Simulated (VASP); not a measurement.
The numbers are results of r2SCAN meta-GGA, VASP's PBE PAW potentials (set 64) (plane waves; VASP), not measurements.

A VASP calculation is set up with these files.

**INCAR**
```
! general
SYSTEM  = Co
PREC    = Accurate
ENCUT   = 400   ! plane-wave cut-off (eV)
LREAL   = F
LASPH   = T   ! aspherical one-centre terms

! electronic loop
EDIFF   = 1E-7   ! SCF stop (eV)
NELM    = 100   ! most electronic steps
ALGO    = Normal   ! blocked Davidson
LMAXMIX = 4   ! l cut-off of mixed one-centre charges
LMIXTAU = T

! smearing
ISMEAR  = -5   ! tetrahedra, Bloechl

! functional
METAGGA = R2SCAN

! spin
ISPIN   = 2

! ions
ISIF    = 2   ! forces and stress, cell fixed

! output
LWAVE   = F
LCHARG  = F
LORBIT  = 11   ! lm-projected
NEDOS   = 601   ! DOS grid

! other
LEFG    = T
```

File POSCAR:
```
Co
1.0
  0.0000000000   3.2307987224   3.2307987224
  3.2307987224   0.0000000000   3.2307987224
  3.2307987224   3.2307987224   0.0000000000
Co
6
Cart
  1.6153993612   1.6153993612   1.6153993612
  0.0000000000   0.0000000000   0.0000000000
  2.4230990418   2.4230990418   4.0384984030
  2.4230990418   4.0384984030   2.4230990418
  4.0384984030   4.0384984030   4.0384984030
  4.0384984030   2.4230990418   2.4230990418
```

**KPOINTS_OPT**
```
k-points along high-symmetry lines
10
Line-mode
Reciprocal
  0.000000   0.000000   0.000000 ! GAMMA
  0.500000   0.000000   0.500000 ! X

  0.500000   0.000000   0.500000 ! X
  0.625000   0.250000   0.625000 ! U

  0.375000   0.375000   0.750000 ! K
  0.000000   0.000000   0.000000 ! GAMMA

  0.000000   0.000000   0.000000 ! GAMMA
  0.500000   0.500000   0.500000 ! L

  0.500000   0.500000   0.500000 ! L
  0.500000   0.250000   0.750000 ! W

  0.500000   0.250000   0.750000 ! W
  0.500000   0.000000   0.500000 ! X
```

File KPOINTS:
```
K-points
0
G
 9 9 9
0 0 0
```

POTCAR, in this order: Co (PBE.64 set). Program: vasp_std. The INCAR's line for the spin-polarised start is left out here.

Output

### OSZICAR
```
       N       E                     dE             d eps       ncg     rms          rms(c)
DAV:   1     0.326931919917E+03    0.32693E+03   -0.19884E+04  5320   0.161E+03
DAV:   2    -0.640432860341E+02   -0.39098E+03   -0.36947E+03  5332   0.349E+02
DAV:   3    -0.929638777191E+02   -0.28921E+02   -0.26170E+02  5530   0.131E+02
DAV:   4    -0.934705837851E+02   -0.50671E+00   -0.50533E+00  6218   0.182E+01
DAV:   5    -0.934943382154E+02   -0.23754E-01   -0.23771E-01  7896   0.273E+00    0.325E+01
DAV:   6    -0.886612926333E+02    0.48330E+01   -0.10686E+02  5634   0.159E+02    0.483E+01
DAV:   7    -0.833468929393E+02    0.53144E+01   -0.45497E+01  5960   0.136E+02    0.396E+01
DAV:   8    -0.781884115689E+02    0.51585E+01   -0.24218E+01  6908   0.640E+01    0.120E+01
DAV:   9    -0.783000133477E+02   -0.11160E+00   -0.43789E+00  5768   0.317E+01    0.499E+00
DAV:  10    -0.783414540420E+02   -0.41441E-01   -0.64596E-01  5780   0.884E+00    0.285E+00
DAV:  11    -0.783102215547E+02    0.31232E-01   -0.12415E-01  6420   0.542E+00    0.924E-01
DAV:  12    -0.783142807701E+02   -0.40592E-02   -0.34257E-02  5748   0.205E+00    0.464E-01
DAV:  13    -0.783147085814E+02   -0.42781E-03   -0.34939E-03  8806   0.100E+00    0.186E-01
DAV:  14    -0.783149317683E+02   -0.22319E-03   -0.14437E-03  5710   0.390E-01    0.837E-02
DAV:  15    -0.783150318989E+02   -0.10013E-03   -0.22330E-04  6264   0.148E-01    0.581E-02
DAV:  16    -0.783150501487E+02   -0.18250E-04   -0.76243E-05  6274   0.145E-01    0.231E-02
DAV:  17    -0.783150535968E+02   -0.34481E-05   -0.49786E-05  6608   0.798E-02    0.143E-02
DAV:  18    -0.783150492810E+02    0.43158E-05   -0.94230E-06  5664   0.369E-02    0.881E-03
DAV:  19    -0.783150490612E+02    0.21980E-06   -0.48310E-06  6924   0.316E-02    0.372E-03
DAV:  20    -0.783150506027E+02   -0.15415E-05   -0.77730E-07  5402   0.728E-03    0.300E-03
DAV:  21    -0.783150497380E+02    0.86467E-06   -0.89307E-08  2782   0.758E-03    0.104E-03
DAV:  22    -0.783150501435E+02   -0.40552E-06   -0.47603E-08  2750   0.186E-03    0.700E-04
DAV:  23    -0.783150506526E+02   -0.50907E-06   -0.11999E-08  2750   0.128E-03    0.622E-04
DAV:  24    -0.783150503995E+02    0.25306E-06   -0.61594E-09  2708   0.779E-04    0.211E-04
DAV:  25    -0.783150501875E+02    0.21200E-06   -0.21840E-09  2696   0.385E-04    0.472E-05
DAV:  26    -0.783150502114E+02   -0.23804E-07   -0.10485E-09  2696   0.257E-04
   1 F= -.78315050E+02 E0= -.78315050E+02  d E =0.000000E+00  mag=    11.0406
       N       E                     dE             ncg
       N       E                     dE             ncg
```

### OUTCAR
```
------------------------ aborting loop because EDIFF is reached ----------------------------------------
  FORCE on cell =-STRESS in cart. coord.  units (eV):
  Direction    XX          YY          ZZ          XY          YZ          ZX
  --------------------------------------------------------------------------------------
  Total       -0.2298889     -0.2298889     -0.2298889      0.0000000      0.0000000      0.0000000
  in kB       -5.4609594     -5.4609594     -5.4609594      0.0000000      0.0000000      0.0000000
  external PRESSURE =      -5.4609594 kB  Pullay stress =       0.0000000 kB
  volume of cell :       67.45
      direct lattice vectors                 reciprocal lattice vectors
     0.000000000  3.230798722  3.230798722    -0.154760492  0.154760492  0.154760492
     3.230798722  0.000000000  3.230798722     0.154760492 -0.154760492  0.154760492
     3.230798722  3.230798722  0.000000000     0.154760492  0.154760492 -0.154760492
 POSITION                                       TOTAL-FORCE (eV/Angst)
 -----------------------------------------------------------------------------------
      1.61540      1.61540      1.61540        -0.000000     -0.000000     -0.000000
      0.00000      0.00000      0.00000         0.000000      0.000000      0.000000
      2.42310      2.42310      4.03850        -0.000000     -0.000000      0.000000
      2.42310      4.03850      2.42310        -0.000000     -0.000000      0.000000
      4.03850      4.03850      4.03850        -0.000000     -0.000000      0.000000
      4.03850      2.42310      2.42310        -0.000000     -0.000000      0.000000
 -----------------------------------------------------------------------------------
    total drift:                                0.000000      0.000000      0.000000
  FREE ENERGIE OF THE ION-ELECTRON SYSTEM (eV)
  ---------------------------------------------------
  free  energy   TOTEN  =       -78.3150502114 eV

  energy  without entropy=      -78.3150502114  energy(sigma->0) =      -78.31505021

 total charge

# of ion       s       p       d       tot
------------------------------------------
    1        0.416   0.434   7.153   8.003
    2        0.416   0.434   7.153   8.003
    3        0.562   0.621   7.254   8.436
    4        0.562   0.621   7.254   8.436
    5        0.562   0.621   7.254   8.436
    6        0.562   0.621   7.254   8.436
--------------------------------------------------
tot          3.082   3.351  43.320  49.752

 magnetization (x)

# of ion       s       p       d       tot
------------------------------------------
    1       -0.004  -0.059   2.019   1.956
    2       -0.004  -0.059   2.019   1.956
    3       -0.003  -0.085   1.964   1.876
    4       -0.003  -0.085   1.964   1.876
    5       -0.003  -0.085   1.964   1.876
    6       -0.003  -0.085   1.964   1.876
--------------------------------------------------
tot         -0.019  -0.459  11.896  11.417

 Electric field gradients after diagonalization (V/A^2)
 (convention: |V_zz| > |V_xx| > |V_yy|)
----------------------------------------------------------------------
 ion       V_xx      V_yy      V_zz     asymmetry (V_yy - V_xx)/ V_zz
----------------------------------------------------------------------
   1       0.003     0.003    -0.006       0.000
   2       0.003     0.003    -0.006       0.000
   3      46.253    46.251   -92.504       0.000
   4      46.253    46.251   -92.504       0.000
   5      46.256    46.256   -92.512       0.000
   6      46.253    46.251   -92.504       0.000
```
(Selected blocks of OUTCAR.)

The run has a spin-polarised start. For a metal the tetrahedron method with Blöchl corrections gives inexact stress and forces.

The structure comes from a computed database's Co entry (Fd-3m); how it stands against other phases isn't given here. It was relaxed first.
